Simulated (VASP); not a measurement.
Input:

```
PtSe2
1.0
    1.87119    -3.24100     0.00000
    1.87119     3.24100     0.00000
    0.00000     0.00000     4.76405
Pt Se
1 2
Direct
  0.00000   0.00000   0.00000
  0.33333   0.66667   0.26540
  0.66667   0.33333   0.73460
```

Calculation: LDA (Ceperley-Alder, Perdew-Zunger), VASP's LDA PAW potentials (set 64) (plane waves; VASP). Numerical set-up: 530 eV cut-off, 9×9×6 Γ-centred mesh, first-order Methfessel-Paxton smearing of 0.10 eV, potentials Pt Se.

Tensors are in the Cartesian frame of the cell as typed. Finite-difference elastic constants of metals are sensitive to mesh and smearing; shear constants can be off by tens of GPa.

Problem. Give the elastic stiffness tensor with the ions relaxed (GPa, in the frame of the cell).

Solution. 
```json
[
 {"": "xx", "xx": "209", "yy": "69.7", "zz": "47.1", "yz": "26.4", "xz": "0.0", "xy": "0.0"},
 {"": "yy", "xx": "69.7", "yy": "209", "zz": "47.1", "yz": "-26.4", "xz": "0.0", "xy": "0.0"},
 {"": "zz", "xx": "47.1", "yy": "47.1", "zz": "69.7", "yz": "0.0", "xz": "0.0", "xy": "0.0"},
 {"": "yz", "xx": "26.4", "yy": "-26.4", "zz": "0.0", "yz": "48.7", "xz": "0.0", "xy": "0.0"},
 {"": "xz", "xx": "0.0", "yy": "0.0", "zz": "0.0", "yz": "0.0", "xz": "48.7", "xy": "26.4"},
 {"": "xy", "xx": "0.0", "yy": "0.0", "zz": "0.0", "yz": "0.0", "xz": "26.4", "xy": "69.8"}
]
```

Problem. Predict the Hill bulk modulus, Hill shear modulus, Young's modulus, Poisson's ratio.

Solution. 
```
Item                  Result
------------------  --------
Hill bulk modulus   78.0 GPa
Hill shear modulus  47.7 GPa
Young's modulus      119 GPa
Poisson's ratio        0.246
```

The compound is PtSe2 in the 1T layered structure. It was relaxed first, which changed the volume by -6 %.
